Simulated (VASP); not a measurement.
# YSe (Fm-3m) in VASP: a series of runs, part 2 of 2

VASP 6.6.1. The steps go on from the part before.

## Step 3: Single point, r2SCAN

This run uses another cell than the first one, of 23.88 Å³/atom.

Input file POSCAR:

```
YSe
1.0
    0.0000000000      2.8797138247      2.8797138247
    2.8797138247      0.0000000000      2.8797138247
    2.8797138247      2.8797138247      0.0000000000
Y Se
1 1
Direct
    0.0000000000      0.0000000000      0.0000000000
    0.5000000000      0.5000000000      0.5000000000
```

Input file INCAR.step1:

```
PREC = Accurate
ENCUT = 550
ISMEAR = -1
SIGMA = 0.1
LREAL = False
LASPH = True
NELM = 120
NBANDS = 16
GGA = PE
ALGO = Normal
EDIFF = 1E-5
LWAVE = True
LCHARG = False
GGA_COMPAT = False
```

Input file INCAR.step2:

```
PREC = Accurate
ENCUT = 550
EDIFF = 1E-6
ISMEAR = -1
SIGMA = 0.1
LREAL = False
LASPH = True
NELM = 120
ALGO = Normal
ISIF = 2
LWAVE = False
LCHARG = True
METAGGA = R2SCAN
LMIXTAU = True
LELF = True
LVHAR = True
NBANDS = 16
ISTART = 1
GGA_COMPAT = False
```

Input file KPOINTS:

```
regular mesh
0
Gamma
  6 6 6
```

Potentials or basis: VASP PAW PBE potentials, release 64 (Y_sv, Se).

On the command line:

```console
cat potpaw_PBE.64/Y_sv/POTCAR potpaw_PBE.64/Se/POTCAR > POTCAR
cp INCAR.step1 INCAR
mpirun -np 1 vasp_std > vasp.out
cp INCAR.step2 INCAR
mpirun -np 1 vasp_std > vasp.out
```

OUTCAR:

```text
PREC = Accurate
   ENCUT = 550
   EDIFF = 1E-6
   ISMEAR = -1
   LREAL = False
   LASPH = True
   NELM = 120
   ISIF = 2
   METAGGA = R2SCAN
   ISTART = 1

 ion  position               nearest neighbor table
   1  0.000  0.000  0.000-   2 2.88   2 2.88   2 2.88   2 2.88   2 2.88   2 2.88
   2  0.500  0.500  0.500-   1 2.88   1 2.88   1 2.88   1 2.88   1 2.88   1 2.88

  LATTYP: Found a face centered cubic cell.
 ALAT       =     5.7594276494

  Lattice vectors:

 A1 = (   0.0000000000,   2.8797138247,   2.8797138247)
 A2 = (   2.8797138247,   0.0000000000,   2.8797138247)
 A3 = (   2.8797138247,   2.8797138247,   0.0000000000)

Analysis of symmetry for initial positions (statically):
=====================================================================
 Subroutine PRICEL returns:
 Original cell was already a primitive cell.

 Routine SETGRP: Setting up the symmetry group for a
 face centered cubic supercell.

 Subroutine GETGRP returns: Found 48 space group operations
 (whereof 48 operations were pure point group operations)
 out of a pool of 48 trial point group operations.

The static configuration has the point symmetry O_h .

Analysis of symmetry for dynamics (positions and initial velocities):
=====================================================================
 Subroutine PRICEL returns:
 Original cell was already a primitive cell.

 Routine SETGRP: Setting up the symmetry group for a
 face centered cubic supercell.

 Subroutine GETGRP returns: Found 48 space group operations
 (whereof 48 operations were pure point group operations)
 out of a pool of 48 trial point group operations.

The dynamic configuration has the point symmetry O_h .

 Subroutine INISYM returns: Found 48 space group operations
 (whereof 48 operations are pure point group operations),
 and found     1 'primitive' translations

----------------------------------------------------------------------------------------

                                     Primitive cell

  volume of cell :      47.7615

  direct lattice vectors                    reciprocal lattice vectors
     0.000000000  2.879713825  2.879713825    -0.173628364  0.173628364  0.173628364
     2.879713825  0.000000000  2.879713825     0.173628364 -0.173628364  0.173628364
     2.879713825  2.879713825  0.000000000     0.173628364  0.173628364 -0.173628364

  length of vectors
     4.072530347  4.072530347  4.072530347     0.300733148  0.300733148  0.300733148

  position of ions in fractional coordinates (direct lattice)
     0.000000000  0.000000000  0.000000000
     0.500000000  0.500000000  0.500000000

  ion indices of the primitive-cell ions
   primitive index   ion index
                 1           1
                 2           2

----------------------------------------------------------------------------------------

 KPOINTS: regular mesh

Automatic generation of k-mesh.
 Grid dimensions read from file:
 generate k-points for:    6    6    6

 Generating k-lattice:

  Cartesian coordinates                     Fractional coordinates (reciprocal lattice)
    -0.028938061  0.028938061  0.028938061     0.166666667  0.000000000  0.000000000
     0.028938061 -0.028938061  0.028938061     0.000000000  0.166666667  0.000000000
     0.028938061  0.028938061 -0.028938061     0.000000000  0.000000000  0.166666667

  Length of vectors
     0.050122191  0.050122191  0.050122191

  Shift w.r.t. Gamma in fractional coordinates (k-lattice)
     0.000000000  0.000000000  0.000000000

 Subroutine IBZKPT returns following result:
 ===========================================

 Found     16 irreducible k-points:

 Following reciprocal coordinates:
            Coordinates               Weight
  0.000000  0.000000  0.000000      1.000000
  0.166667  0.000000  0.000000      8.000000
  0.333333  0.000000  0.000000      8.000000
  0.500000  0.000000  0.000000      4.000000
  0.166667  0.166667  0.000000      6.000000
  0.333333  0.166667  0.000000     24.000000
[... 8 lines left out ...]
 -0.333333  0.333333  0.166667     24.000000
 -0.333333  0.500000  0.166667     12.000000
   k-points           NKPTS =     16   k-points in BZ     NKDIM =     16   number of bands    NBANDS=     16
   number of dos      NEDOS =    301   number of ions     NIONS =      2
   total plane-waves  NPLWV =  32768
   dimension x,y,z NGX =    32 NGY =   32 NGZ =   32
   dimension x,y,z NGXF=    64 NGYF=   64 NGZF=   64
   ions per type =               1   1
   NGX,Y,Z   is equivalent  to a cutoff of  13.06, 13.06, 13.06 a.u.
   NGXF,Y,Z  is equivalent  to a cutoff of  26.13, 26.13, 26.13 a.u.
 SYSTEM =  unknown system
   PREC   = accura    normal or accurate (medium, high low for compatibility)
   ISTART =      1    job   : 0-new  1-cont  2-samecut
   ICHARG =      0    charge: 1-file 2-atom 10-const
   ISPIN  =      1    spin polarized calculation?
   LNONCOLLINEAR =      F non collinear calculations
   LSORBIT =      F    spin-orbit coupling
   LASPH  =      T    aspherical Exc in radial PAW
   ENCUT  =  550.0 eV  40.42 Ry    6.36 a.u.   7.79  7.79  7.79*2*pi/ulx,y,z
   NELM   =    120;   NELMIN=  2; NELMDL=  0     # of ELM steps
   EDIFF  = 0.1E-05   stopping-criterion for ELM
   LREAL  =      F    real-space projection
   EDIFFG = 0.1E-04   stopping-criterion for IOM
   NSW    =      0    number of steps for IOM
   IBRION =     -1    ionic relax: 0-MD 1-quasi-New 2-CG
   NFREE  =      0    steps in history (QN), initial steepest desc. (CG)
   ISIF   =      2    stress and relaxation
   ISYM   =      2    0-nonsym 1-usesym 2-fastsym
   POTIM  = 0.5000    time-step for ionic-motion
   TEBEG  =    0.0;   TEEND  =   0.0 temperature during run
   PSTRESS=    0.0 pullay stress
   NELECT =      17.0000    total number of electrons
   NUPDOWN=      -1.0000    fix difference up-down
   EMIN   =  10.00;   EMAX   =-10.00  energy-range for DOS
   EFERMI =   0.00;   METHOD = LEGACY
   ISMEAR =    -1;   SIGMA  =   0.10  broadening in eV -4-tet -1-fermi 0-gaus
   EFERMI_NEDOS =   21; number of points for ismear=-14 and -15
   IALGO  =     38    algorithm
   IMIX   =      4    mixing-type and parameters
     AMIX     =   0.40;   BMIX     =  1.00
     AMIX_MAG =   1.60;   BMIX_MAG =  1.00
  volume/ion in A,a.u.               =      23.88       161.16
  Fermi-wavevector in a.u.,A,eV,Ry     =   1.160197  2.192455 18.314224  1.346058
  Thomas-Fermi vector in A             =   2.296782
   LORBIT       =      0    0 simple, 1 ext, 2 COOP (PROOUT), +10 PAW based schemes
   METAGGA = R2SCAN    functional components
   LHFCALC =     F    Hartree Fock is set to
   AEXX    =    0.0000 exact exchange contribution
   IVDW    =     0    specifies the selected vdW correction
   LEPSILON=     F    determine dielectric tensor
   LRPA    =     F    only Hartree local field effects (RPA)
 non-spin polarized calculation
  energy-cutoff  :      550.00
  volume of cell :       47.76
 maximum number of plane-waves:      1420
   NGX = 15   NGY = 15   NGZ = 15

 number of electron      17.0000001 magnetization

 Free energy of the ion-electron system (eV)
  ---------------------------------------------------
  ext. energy  EPLUGINS =         0.00000000
  ---------------------------------------------------
  free energy    TOTEN  =       -38.66067362 eV

  energy without entropy =      -38.63994652  energy(sigma->0) =      -38.65031007

 E-fermi :   6.2273     XC(G=0): -10.6408

 val. band max:        6.1965072846   @ k =   0.1667   0.0000   0.0000
 cond. band min:       6.4367925080   @ k =   0.1667   0.0000   0.0000
 fundamental gap:      0.2402852234
 Fermi energy:         6.2273311731

 k-point     1 :       0.0000    0.0000    0.0000
  band No.  band energies     occupation
      1     -39.2936      2.00000
      2     -18.5994      2.00000
      3     -18.5994      2.00000
      4     -18.5993      2.00000
      5      -9.8305      2.00000
      6       2.6538      2.00000
[... 8 lines left out ...]
     15      12.6888      0.00000
     16      18.1485      0.00000
[... 267 lines left out ...]
 k-point    16 :      -0.3333    0.5000    0.1667
  band No.  band energies     occupation
      1     -39.2728      2.00000
      2     -18.7622      2.00000
      3     -18.7048      2.00000
      4     -18.6899      2.00000
      5      -9.0757      2.00000
      6       0.3711      2.00000
[... 8 lines left out ...]
     15      13.6156      0.00000
     16      14.8512      0.00000

------------------------ aborting loop because EDIFF is reached ----------------------------------------

  FORCE on cell =-STRESS in cart. coord.  units (eV):
  Direction    XX          YY          ZZ          XY          YZ          ZX
  --------------------------------------------------------------------------------------
  -------------------------------------------------------------------------------------
  Total       -0.0040408     -0.0040408     -0.0040408     -0.0000000     -0.0000000      0.0000000
  in kB       -0.1355495     -0.1355495     -0.1355495     -0.0000000     -0.0000000      0.0000000
  external PRESSURE =      -0.1355495 kB  Pullay stress =       0.0000000 kB

 VOLUME and BASIS-vectors are now :
 -----------------------------------------------------------------------------
  energy-cutoff  :      550.00
  volume of cell :       47.76
      direct lattice vectors                 reciprocal lattice vectors
     0.000000000  2.879713825  2.879713825    -0.173628364  0.173628364  0.173628364
     2.879713825  0.000000000  2.879713825     0.173628364 -0.173628364  0.173628364
     2.879713825  2.879713825  0.000000000     0.173628364  0.173628364 -0.173628364

 POSITION                                       TOTAL-FORCE (eV/Angst)
 -----------------------------------------------------------------------------------
      0.00000      0.00000      0.00000        -0.000000     -0.000000     -0.000000
      2.87971      2.87971      2.87971         0.000000      0.000000      0.000000
 -----------------------------------------------------------------------------------
    total drift:                                0.000000     -0.000000     -0.000000

  FREE ENERGIE OF THE ION-ELECTRON SYSTEM (eV)
  ---------------------------------------------------
  free  energy   TOTEN  =       -38.6606736217 eV

  energy  without entropy=      -38.6399465210  energy(sigma->0) =      -38.65031007
```

Run time: 30 s. Hardware: 1 thread of Intel Xeon 6975P-C (Granite Rapids), shared host; peak memory 0.2 GiB.

Results:

- Free energy: -38.6607 eV
- Pressure: 0.0 GPa
- Band gap on the k mesh: zero (an odd number of electrons rules out a gap without spin polarisation)

Caveat: the PAW data sets were made with another functional, which shifts forces and pressure a little.

## Step 4: Single point, r2SCAN

This run uses another cell than the first one, of 23.88 Å³/atom.

POSCAR is that of step 3.

Input file INCAR.step1:

```
SYSTEM = YSe
PREC = Accurate ; ENCUT = 550
ISMEAR = -1 ; SIGMA = 0.1
LREAL = .False. ; LASPH = .True.
NELM = 120 ; NBANDS = 16
GGA = PE ; ALGO = Normal
EDIFF = 1E-5 ; LWAVE = .True.
LCHARG = .False. ; GGA_COMPAT = .False.
```

Input file INCAR.step2:

```
SYSTEM = YSe
PREC = Accurate ; ENCUT = 550
EDIFF = 1E-6 ; ISMEAR = -1
SIGMA = 0.1 ; LREAL = .False.
LASPH = .True. ; NELM = 120
ALGO = Normal ; ISIF = 2
LWAVE = .False. ; LCHARG = .False.
METAGGA = R2SCAN ; LMIXTAU = .True.
NBANDS = 16 ; ISTART = 1
GGA_COMPAT = .False.
```

Input file KPOINTS:

```
regular mesh
0
Gamma
  6 6 6
  0 0 0
```

On the command line:

```console
cat potpaw_PBE.64/Y_sv/POTCAR potpaw_PBE.64/Se/POTCAR > POTCAR
cp INCAR.step1 INCAR
mpirun -np 1 vasp_std > vasp.out
cp INCAR.step2 INCAR
mpirun -np 1 vasp_std > vasp.out
```

Wall time 30 s (1 thread of Intel Xeon 6975P-C (Granite Rapids), shared host); peak memory 0.2 GiB.

The run converged. Its results:

```yaml
Free_energy: -38.6607 eV
Pressure: 0.0 GPa
Band_gap_on_the_k_mesh: zero (an odd number of electrons rules out a gap without spin polarisation)
```

Levels at points of the mesh, in eV from the Fermi level:
```tsv
k point	band 5	band 6	band 7	band 8	band 9	band 10	band 11	band 12	band 13	band 14
(0.00, 0.00, 0.00)	-16.06	-3.57	-3.57	-3.57	-0.26	-0.26	-0.26	0.53	0.53	0.96
(0.50, 0.00, 0.00)	-15.01	-7.33	-5.37	-5.37	1.75	2.28	2.28	2.37	5.63	5.63
(0.50, 0.50, 0.00)	-15.45	-6.03	-4.45	-4.45	-2.21	1.63	2.66	3.14	3.14	3.45
```

Caveat: the PAW data sets were made with another functional, which shifts forces and pressure a little.

## Step 5: Single point, r2SCAN

This run uses another cell than the first one, of 24.12 Å³/atom.

Input file POSCAR:

```
YSe
1.0
    0.0000000000      2.8892810506      2.8892810506
    2.8892810506      0.0000000000      2.8892810506
    2.8892810506      2.8892810506      0.0000000000
Y Se
1 1
Direct
    0.0000000000      0.0000000000      0.0000000000
    0.5000000000      0.5000000000      0.5000000000
```

Input file INCAR.step1:

```
ALGO = Normal
EDIFF = 1E-5
ENCUT = 550
GGA = PE
GGA_COMPAT = F
ISMEAR = -1
LASPH = T
LCHARG = F
LREAL = F
LWAVE = T
NBANDS = 16
NELM = 120
PREC = Accurate
SIGMA = 0.1
```

Input file INCAR.step2:

```
ALGO = Normal
EDIFF = 1E-6
ENCUT = 550
GGA_COMPAT = F
ISIF = 2
ISMEAR = -1
ISTART = 1
LASPH = T
LCHARG = F
LMIXTAU = T
LREAL = F
LWAVE = F
METAGGA = R2SCAN
NBANDS = 16
NELM = 120
PREC = Accurate
SIGMA = 0.1
```

Input file KPOINTS:

```
k-points
0
Gamma
  6 6 6
```

On the command line:

```console
cat potpaw_PBE.64/Y_sv/POTCAR potpaw_PBE.64/Se/POTCAR > POTCAR
cp INCAR.step1 INCAR
mpirun -np 1 vasp_std > vasp.out
cp INCAR.step2 INCAR
mpirun -np 1 vasp_std > vasp.out
```

It took 38 s on 1 thread of Intel Xeon 6975P-C (Granite Rapids), shared host; peak memory 0.2 GiB.

The run converged. Its results:

```
Free energy            : -38.6594 eV
Pressure               : -0.8 GPa
Band gap on the k mesh : zero (an odd number of electrons rules out a gap without spin polarisation)
```

Levels at points of the mesh, in eV from the Fermi level:
```tsv
k point	band 7	band 8	band 9	band 10	band 11	band 12
(0.00, 0.00, 0.00)	-3.58	-3.58	-0.26	-0.26	-0.26	0.52
(0.50, 0.00, 0.00)	-5.35	-5.35	1.73	2.25	2.25	2.33
(0.50, 0.50, 0.00)	-4.45	-4.45	-2.18	1.61	2.60	3.10
```

Caveat: the PAW data sets were made with another functional, which shifts forces and pressure a little.

## Step 6: Overview

| cell | gap on the mesh (eV) | pressure (GPa) |
| --- | --- | --- |
| a = 4.059 Å, angles 60.0°, 2 atoms | none | 0.9 |
| a = 4.073 Å, angles 60.0°, 2 atoms | none | 0.0 |
| a = 4.086 Å, angles 60.0°, 2 atoms | none | -0.8 |

Alike in all rows: task single point; level r2SCAN; potentials or basis VASP PAW PBE potentials, release 64 (Y_sv, Se); no spin polarisation; k mesh 6 × 6 × 6; cutoff (eV) 550; smearing fermi-dirac 0.1 eV.

Caveats: the PAW data sets were made with another functional, which shifts forces and pressure a little.

Total energies depend on the potentials used, so only differences within one code and one set of settings carry meaning.
